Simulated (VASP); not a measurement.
# HfTe (Pm-3m) in VASP: notebook, part 2 of 2

VASP 6.6.1. Earlier steps stand in the parts before.

### Step 3. Relaxation of cell and atoms, PBE

The input, INCAR:

```
SYSTEM = HfTe
ALGO     = Normal         ! electronic algorithm
EDIFF    = 1E-6           ! SCF threshold, eV
EDIFFG   = -0.01          ! ionic threshold
ENCUT    = 600            ! plane-wave cutoff, eV
GGA      = PE             ! functional
IBRION   = 2              ! ionic algorithm
ISIF     = 3              ! what is computed and relaxed
ISMEAR   = 0              ! smearing method
LASPH    = .True.         ! aspherical terms in the spheres
LCHARG   = .False.        ! write CHGCAR
LREAL    = .False.        ! projectors in reciprocal space
LWAVE    = .False.        ! write WAVECAR
NELM     = 100            ! most SCF steps
NSW      = 100            ! ionic steps
PREC     = Accurate       ! precision mode
SIGMA    = 0.1            ! smearing width, eV
```

The input, KPOINTS:

```
k-points
0
Gamma
  16 16 16
  0 0 0
```

The input, POSCAR:

```
HfTe
1.0
    3.5432916465      0.0000000000      0.0000000000
    0.0000000000      3.5432916465      0.0000000000
    0.0000000000      0.0000000000      3.5432916465
Hf Te
1 1
Direct
    0.0000000000      0.0000000000      0.0000000000
    0.5000000000      0.5000000000      0.5000000000
```

Potentials or basis: VASP PAW PBE potentials, release 64 (Hf_pv, Te).

The run is started by

```bash
> cat potpaw_PBE.64/Hf_pv/POTCAR potpaw_PBE.64/Te/POTCAR > POTCAR
> mpirun -np 1 vasp_std > vasp.out
```

OUTCAR:

```text
SYSTEM = HfTe
   EDIFF = 1E-6
   EDIFFG = -0.01
   ENCUT = 600
   GGA = PE
   IBRION = 2
   ISIF = 3
   ISMEAR = 0
   LASPH = .True.
   LREAL = .False.
   NELM = 100
   NSW = 100
   PREC = Accurate

 ion  position               nearest neighbor table
   1  0.000  0.000  0.000-   2 3.07   2 3.07   2 3.07   2 3.07   2 3.07   2 3.07   2 3.07   2 3.07

   2  0.500  0.500  0.500-   1 3.07   1 3.07   1 3.07   1 3.07   1 3.07   1 3.07   1 3.07   1 3.07

  LATTYP: Found a simple cubic cell.
 ALAT       =     3.5432916465

  Lattice vectors:

 A1 = (   3.5432916465,   0.0000000000,   0.0000000000)
 A2 = (   0.0000000000,   3.5432916465,   0.0000000000)
 A3 = (   0.0000000000,   0.0000000000,   3.5432916465)

Analysis of symmetry for initial positions (statically):
=====================================================================
 Subroutine PRICEL returns:
 Original cell was already a primitive cell.

 Routine SETGRP: Setting up the symmetry group for a
 simple cubic supercell.

 Subroutine GETGRP returns: Found 48 space group operations
 (whereof 48 operations were pure point group operations)
 out of a pool of 48 trial point group operations.

The static configuration has the point symmetry O_h .

Analysis of symmetry for dynamics (positions and initial velocities):
=====================================================================
 Subroutine PRICEL returns:
 Original cell was already a primitive cell.

 Routine SETGRP: Setting up the symmetry group for a
 simple cubic supercell.

 Subroutine GETGRP returns: Found 48 space group operations
 (whereof 48 operations were pure point group operations)
 out of a pool of 48 trial point group operations.

The dynamic configuration has the point symmetry O_h .

 Subroutine INISYM returns: Found 48 space group operations
 (whereof 48 operations are pure point group operations),
 and found     1 'primitive' translations

[... 136 lines left out ...]

 Free energy of the ion-electron system (eV)
  ---------------------------------------------------
  ext. energy  EPLUGINS =         0.00000000
  ---------------------------------------------------
  free energy    TOTEN  =       -14.12973298 eV

  energy without entropy =      -14.12711134  energy(sigma->0) =      -14.12842216

------------------------ aborting loop because EDIFF is reached ----------------------------------------

  FORCE on cell =-STRESS in cart. coord.  units (eV):
  Direction    XX          YY          ZZ          XY          YZ          ZX
  --------------------------------------------------------------------------------------
  -------------------------------------------------------------------------------------
  Total       -0.1397137     -0.1397137     -0.1397137      0.0000000      0.0000000     -0.0000000
  in kB       -5.0318639     -5.0318639     -5.0318639      0.0000000      0.0000000     -0.0000000
  external PRESSURE =      -5.0318639 kB  Pullay stress =       0.0000000 kB
[... 59 lines left out ...]
--------------------------------------- Ionic step        3  -------------------------------------------

 number of electron      16.0000002 magnetization

 Free energy of the ion-electron system (eV)
  ---------------------------------------------------
  ext. energy  EPLUGINS =         0.00000000
  ---------------------------------------------------
  free energy    TOTEN  =       -14.13007065 eV

  energy without entropy =      -14.12747367  energy(sigma->0) =      -14.12877216

 E-fermi :   8.7376     XC(G=0): -11.2730

 val. band max:        8.7228931796   @ k =   0.3125   0.2500   0.2500
 cond. band min:       8.7389451231   @ k =   0.1875   0.0625   0.0000
 fundamental gap:      0.0160519435
 Fermi energy:         8.7375666854

 k-point     1 :       0.0000    0.0000    0.0000
  band No.  band energies     occupation
      1     -22.5713      2.00000
      2     -22.5713      2.00000
      3     -22.5713      2.00000
      4      -5.3952      2.00000
      5       6.7500      2.00000
      6       6.7500      2.00000
      7       7.2678      2.00000
      8       7.2678      2.00000
      9       7.2678      2.00000
     10      10.3122      0.00000
     11      11.1045      0.00000
     12      11.1045      0.00000
[... 331 lines left out ...]
 k-point    24 :       0.5000    0.1250    0.0000
  band No.  band energies     occupation
      1     -22.7265      2.00000
      2     -22.5774      2.00000
      3     -22.5535      2.00000
      4      -3.6714      2.00000
      5       1.1261      2.00000
      6       5.7071      2.00000
      7       6.4544      2.00000
      8       7.7282      2.00000
      9      10.8992      0.00000
     10      12.2336      0.00000
     11      12.3704      0.00000
     12      13.4559      0.00000

 [... further k-points ...]

------------------------ aborting loop because EDIFF is reached ----------------------------------------

  FORCE on cell =-STRESS in cart. coord.  units (eV):
  Direction    XX          YY          ZZ          XY          YZ          ZX
  --------------------------------------------------------------------------------------
  -------------------------------------------------------------------------------------
  Total        0.0031234      0.0031234      0.0031234      0.0000000     -0.0000000     -0.0000000
  in kB        0.1130287      0.1130287      0.1130287      0.0000000     -0.0000000     -0.0000000
  external PRESSURE =       0.1130287 kB  Pullay stress =       0.0000000 kB
[... 17 lines left out ...]
  FREE ENERGIE OF THE ION-ELECTRON SYSTEM (eV)
  ---------------------------------------------------
  free  energy   TOTEN  =       -14.1300706480 eV

  energy  without entropy=      -14.1274736677  energy(sigma->0) =      -14.12877216

 reached required accuracy - stopping structural energy minimisation
```

Wall time 65 s (1 thread of Intel Xeon 6975P-C (Granite Rapids), shared host); peak memory 0.26 GiB.

Results:

```yaml
Free_energy: -14.1301 eV
Relaxed_volume: 22.14 Å³/atom
Relaxed_cell: a = 3.538 Å, b = 3.538 Å, c = 3.538 Å, α = 90.00°, β = 90.00°, γ = 90.00°
Space_group_after_relaxing_to_0.05_Å: Pm-3m (No. 221)
Energy_gained_by_relaxing: 0.2 meV/atom
Ionic_steps: 3
Pressure_after_relaxing: 0.0 GPa
Band_gap_on_the_k_mesh: none (metal or under the smearing width)
```

Step by step:
```tsv
step	energy change (eV)	largest force (eV/Å)	pressure (GPa)	volume (Å³)
1	0.0000	0.0000	-0.50	44.49
2	0.0001	0.0000	0.59	44.04
3	-0.0003	0.0000	0.01	44.27
```

Final structure:
```yaml
crystal:
  lattice:
    - [3.53766, 0.00000, 0.00000]
    - [0.00000, 3.53766, 0.00000]
    - [0.00000, 0.00000, 3.53766]
  atoms:
    - { symbol: Hf, position: [0.00000, 0.00000, 0.00000] }
    - { symbol: Te, position: [0.50000, 0.50000, 0.50000] }
```

Levels at points of the mesh, in eV from the Fermi level:
```csv
k point,band 4,band 5,band 6,band 7,band 8,band 9,band 10,band 11,band 12
"(0.00, 0.00, 0.00)",-14.13,-1.99,-1.99,-1.47,-1.47,-1.47,1.57,2.37,2.37
"(0.50, 0.00, 0.00)",-12.48,-7.85,-2.47,-2.47,-1.10,2.61,3.56,4.34,4.59
"(0.50, 0.50, 0.00)",-11.92,-5.42,-5.42,-2.72,0.16,0.62,0.62,1.85,4.10
"(0.50, 0.50, 0.50)",-10.48,-6.01,-6.01,-6.01,1.71,1.71,1.71,4.24,4.24
```

Spin-orbit coupling is left out, which matters for the levels of Hf, Te.
